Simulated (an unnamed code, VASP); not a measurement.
## MoS2 (2H-MoS2 4 layers, 2H (AA')): VASP beside the unnamed code

One calculation is typed for both programs; each brings its own data sets. How far apart do they land? The cell is taken from a series of runs on this material, whose earlier steps may have relaxed, scaled, displaced or heated it; both programs get it as it stands.

Calculated with the unnamed code; plane waves, with VASP 6.6.1 beside it; PBE with D3(BJ).

## (1) The starting structure

The cell holds 12 atoms: 8 S and 4 Mo. Cell: a = 3.151 Å, b = 3.151 Å, c = 39.288 Å, α = 90.0°, β = 90.0°, γ = 120.0°. Vacuum lies along c.

## (2) VASP: single point, PBE with D3(BJ)

A single point takes one fixed geometry, so differences don't come from the geometry; what else differs is listed under the comparison.

Lines of VASP's logs that name or quote its potential files are left out.

INCAR

```
SYSTEM = MoS2
PREC = Accurate
ENCUT = 400
EDIFF = 1E-06
NELM = 120
ISMEAR = -1
SIGMA = 0.02585
LREAL = .FALSE.
ALGO = Normal
GGA = PE
IVDW = 12
NBANDS = 64
LASPH = .TRUE.
LORBIT = 11
LWAVE = .FALSE.
LCHARG = .FALSE.
ISIF = 2
LDIPOL = .TRUE.
IDIPOL = 3
DIPOL = 0.5 0.5 0.5
LVHAR = .TRUE.
GGA_COMPAT = .FALSE.
EFERMI = MIDGAP
NELMDL = -8
KPAR = 2
```

POSCAR

```
MoS2
1.0
    3.1505288164      0.0000000000      0.0000000000
   -1.5752644082      2.7284379904      0.0000000000
    0.0000000000      0.0000000000     39.2878490285
S Mo
8 4
Direct
    0.3333333333      0.6666666666      0.2290784612
    0.3333333333      0.6666666666      0.3088545533
    0.9999999999      1.0000000000      0.3831913225
    0.9999999999      1.0000000000      0.4628871022
    0.3333333333      0.6666666666      0.5371128978
    0.3333333333      0.6666666666      0.6168086775
    0.9999999999      1.0000000000      0.6911454467
    0.9999999999      1.0000000000      0.7709215388
    0.9999999999      1.0000000000      0.2689869336
    0.3333333333      0.6666666666      0.4230396705
    0.9999999999      1.0000000000      0.5769603295
    0.3333333333      0.6666666666      0.7310130664
```

KPOINTS

```
Automatic mesh
0
Gamma
18 18 1
0 0 0
```

Potentials, in the order of the species: S and Mo_sv (PBE family, release 64).

Run with:

```sh
$ mpirun -np 2 vasp_std
```

Numbers of over 12 decimals in the logs are rounded to 6 here.

The log of the run:

```text
[banner, memory and clock lines left out]
running    2 mpi-ranks, on    1 nodes
 distrk:  each k-point on    1 cores,    2 groups
 distr:  one band on    1 cores,    1 groups

 POSCAR found type information on POSCAR S Mo
 POSCAR found :  2 types and      12 ions
 LDA part: xc-table for (Slater+PW92), standard interpolation
 POSCAR, INCAR and KPOINTS ok, starting setup
 FFT: planning ... GRIDC
 FFT: planning ... GRID_SOFT
 FFT: planning ... GRID
 WAVECAR not read
 entering main loop
       N       E                     dE             d eps       ncg     rms          rms(c)
DAV:   1     0.796173561395E+03    0.79617E+03   -0.51345E+04  5896   0.119E+03
DAV:   2    -0.350820325997E+02   -0.83126E+03   -0.80722E+03  5776   0.330E+02
DAV:   3    -0.905319739769E+02   -0.55450E+02   -0.54448E+02  5736   0.757E+01
DAV:   4    -0.928855487869E+02   -0.23536E+01   -0.23424E+01  6376   0.146E+01
DAV:   5    -0.929530715547E+02   -0.67523E-01   -0.67397E-01  6024   0.242E+00
DAV:   6    -0.929557490375E+02   -0.26775E-02   -0.26755E-02  6576   0.465E-01
DAV:   7    -0.929558338927E+02   -0.84855E-04   -0.84815E-04  5872   0.731E-02
DAV:   8    -0.929558379374E+02   -0.40446E-05   -0.40433E-05  5520   0.149E-02    0.490E+01
DAV:   9    -0.886708821091E+02    0.42850E+01   -0.38407E+01  5112   0.244E+01    0.188E+01
DAV:  10    -0.880510984869E+02    0.61978E+00   -0.18739E+01  5144   0.166E+01    0.119E+01
DAV:  11    -0.871455405883E+02    0.90556E+00   -0.36642E+00  5360   0.779E+00    0.424E+00
DAV:  12    -0.871898842499E+02   -0.44344E-01   -0.40013E-01  6096   0.210E+00    0.232E+00
DAV:  13    -0.871527957734E+02    0.37088E-01   -0.16992E-01  5328   0.170E+00    0.577E-01
DAV:  14    -0.871530504690E+02   -0.25470E-03   -0.10521E-02  5896   0.389E-01    0.344E-01
[...]
DAV:  22    -0.871527748244E+02   -0.41523E-04   -0.18483E-06  3792   0.352E-03    0.561E-03
DAV:  23    -0.871528112345E+02   -0.36410E-04   -0.11351E-06  3664   0.253E-03    0.153E-03
DAV:  24    -0.871528258573E+02   -0.14623E-04   -0.60642E-07  3568   0.151E-03    0.155E-03
DAV:  25    -0.871528332373E+02   -0.73800E-05   -0.21934E-07  3312   0.102E-03    0.760E-04
DAV:  26    -0.871528344407E+02   -0.12034E-05   -0.12276E-07  3248   0.616E-04    0.304E-04
DAV:  27    -0.871528362397E+02   -0.17990E-05   -0.38476E-08  2920   0.474E-04    0.317E-04
DAV:  28    -0.871528377146E+02   -0.14749E-05   -0.29530E-08  2904   0.298E-04    0.226E-04
DAV:  29    -0.871528385197E+02   -0.80510E-06   -0.16734E-08  2808   0.263E-04
   1 F= -.92027652E+02 E0= -.92027652E+02  d E =-.288131E-09
```

From OUTCAR (step 2):

```text
ion  position               nearest neighbor table
   1  0.333  0.667  0.229-   9 2.40   9 2.40   9 2.40
   2  0.333  0.667  0.309-   9 2.40   9 2.40   9 2.40
   3  1.000  0.000  0.383-  10 2.40  10 2.40  10 2.40
   4  1.000  0.000  0.463-  10 2.40  10 2.40  10 2.40
   5  0.333  0.667  0.537-  11 2.40  11 2.40  11 2.40
   6  0.333  0.667  0.617-  11 2.40  11 2.40  11 2.40
   7  1.000  0.000  0.691-  12 2.40  12 2.40  12 2.40
   8  1.000  0.000  0.771-  12 2.40  12 2.40  12 2.40
   9  1.000  0.000  0.269-   2 2.40   2 2.40   2 2.40   1 2.40   1 2.40   1 2.40
  10  0.333  0.667  0.423-   4 2.40   4 2.40   4 2.40   3 2.40   3 2.40   3 2.40
  11  1.000  0.000  0.577-   5 2.40   5 2.40   5 2.40   6 2.40   6 2.40   6 2.40
  12  0.333  0.667  0.731-   7 2.40   7 2.40   7 2.40   8 2.40   8 2.40   8 2.40

  LATTYP: Found a hexagonal cell.
 ALAT       =     3.1505288164
 C/A-ratio  =    12.4702395433

 Subroutine GETGRP returns: Found 12 space group operations
 (whereof  6 operations were pure point group operations)

The static configuration has the point symmetry C_3v.
 The point group associated with its full space group is D_3d.

 Found     37 irreducible k-points:

   k-points           NKPTS =     37   k-points in BZ     NKDIM =     37   number of bands    NBANDS=     64

   dimension x,y,z NGX =    24 NGY =   24 NGZ =  256
   dimension x,y,z NGXF=    48 NGYF=   48 NGZF=  512

   ENCUT  =  400.0 eV  29.40 Ry    5.42 a.u.   5.14  5.14 64.07*2*pi/ulx,y,z

   NELECT =     104.0000    total number of electrons

 k-points in reciprocal lattice and weights: Automatic mesh
   0.00000000  0.00000000  0.00000000       0.003
   0.05555556  0.00000000  0.00000000       0.019
   0.11111111  0.00000000  0.00000000       0.019
   0.16666667 -0.00000000  0.00000000       0.019
   0.22222222 -0.00000000  0.00000000       0.019
   0.27777778 -0.00000000  0.00000000       0.019
   0.33333333 -0.00000000  0.00000000       0.019
   0.38888889 -0.00000000  0.00000000       0.019
   0.44444444 -0.00000000  0.00000000       0.019
[...]
0.33333333  0.27777778  0.00000000       0.037
   0.33333333  0.33333333  0.00000000       0.006

 dipolmoment           0.000000      0.000000     -0.000000 electrons x Angstroem

 average (electrostatic) potential at core
       1 -89.1093       2 -89.1301       3 -89.1372       4 -89.1373       5 -89.1373
       6 -89.1372       7 -89.1301       8 -89.1093       9 -79.3762      10 -79.3775
      11 -79.3775      12 -79.3762

 E-fermi :   3.2698

 k-point     1 :       0.0000    0.0000    0.0000
  band No.  band energies     occupation
    ...
     48       1.2734      2.00000
     49       1.7829      2.00000
     50       2.3173      2.00000
     51       2.6454      2.00000
     52       2.8303      2.00000
     53       4.9814      0.00000
     54       4.9814      0.00000
     55       4.9900      0.00000
     56       4.9900      0.00000
     57       5.0097      0.00000
    ...

 k-point     2 :       0.0556    0.0000    0.0000
  band No.  band energies     occupation
    ...
     48       1.4001      2.00000
     49       1.7873      2.00000
     50       2.2954      2.00000
     51       2.5829      2.00000
     52       2.7393      2.00000
     53       4.9322      0.00000
     54       4.9389      0.00000
     55       4.9496      0.00000
     56       4.9527      0.00000
     57       5.0504      0.00000
    ...

 k-point     3 :       0.1111    0.0000    0.0000
  band No.  band energies     occupation
    ...
     48       1.5149      2.00000
     49       1.7760      2.00000
     50       2.1830      2.00000
     51       2.3740      2.00000
     52       2.4659      2.00000
     53       4.7786      0.00000
     54       4.7967      0.00000
     55       4.8087      0.00000
     56       4.8224      0.00000
     57       4.8235      0.00000
    ...

 Edisp (eV)   -4.87481

  Total      -0.52095    -0.52095    -0.59747    -0.00000    -0.00000     0.00000
  in kB      -2.47143    -2.47143    -2.83446    -0.00000    -0.00000     0.00000
  external pressure =       -2.59 kB  Pullay stress =        0.00 kB

  energy-cutoff  :      400.00
  volume of cell :      337.72
      direct lattice vectors                 reciprocal lattice vectors
     3.150528816  0.000000000  0.000000000     0.317407032  0.183255035  0.000000000
    -1.575264408  2.728437990  0.000000000     0.000000000  0.366510070  0.000000000
     0.000000000  0.000000000 39.287849028     0.000000000  0.000000000  0.025453162

 POSITION                                       TOTAL-FORCE (eV/Angst)
 -----------------------------------------------------------------------------------
     -0.00000      1.81896      9.00000        -0.000000      0.000000      0.008328
     -0.00000      1.81896     12.13423         0.000000      0.000000     -0.010115
      3.15053      0.00000     15.05476         0.000000     -0.000000      0.011125
      3.15053      0.00000     18.18584         0.000000     -0.000000     -0.011006
     -0.00000      1.81896     21.10201        -0.000000     -0.000000      0.011006
     -0.00000      1.81896     24.23309        -0.000000      0.000000     -0.011125
      3.15053      0.00000     27.15362        -0.000000     -0.000000      0.010115
      3.15053      0.00000     30.28785         0.000000     -0.000000     -0.008328
      3.15053      0.00000     10.56792         0.000000     -0.000000     -0.000935
     -0.00000      1.81896     16.62032        -0.000000     -0.000000      0.000130
      3.15053      0.00000     22.66753         0.000000     -0.000000     -0.000130
     -0.00000      1.81896     28.71993        -0.000000      0.000000      0.000935
 -----------------------------------------------------------------------------------
    total drift:                                0.000001      0.000001     -0.000000

  FREE ENERGIE OF THE ION-ELECTRON SYSTEM (eV)
  ---------------------------------------------------
  free  energy   TOTEN  =       -92.0276522842 eV

  energy  without entropy=      -92.0276522839  energy(sigma->0) =      -92.02765228

 vacuum level on the upper side and lower side of the slab         8.073         8.073

 total charge
# of ion       s       p       d       tot
------------------------------------------
    1        1.364   2.342   0.000   3.706
    2        1.366   2.342   0.000   3.708
    3        1.366   2.342   0.000   3.707
    4        1.366   2.342   0.000   3.708
    5        1.366   2.342   0.000   3.708
    6        1.366   2.342   0.000   3.707
    7        1.366   2.342   0.000   3.708
    8        1.364   2.342   0.000   3.706
    9        2.293   6.226   3.960  12.479
   10        2.294   6.226   3.964  12.483
   11        2.294   6.226   3.964  12.483
   12        2.293   6.226   3.960  12.479
--------------------------------------------------
tot         20.097  43.637  15.847  79.582

[... 3 further parts left out ...]
```

This run has no spin polarisation, so a moment on Mo, if there is one, isn't seen.

(Part 1 of 2 ends here.)

[Lines on the potential files, build, host, timing and source positions are cut from VASP's logs without a mark.]

[Logs are printed without paths, hosts, clocks, repeated set-up lines and the standing remarks that a program may print on its own settings, such as how far it seeks lower states.]

[Hosts, paths, dates, database ids (printed as entryN), source tags and the programs' standing remarks are cut or masked in the printed files.]

[VASP runs that did not converge can be left out without a line of their own.]
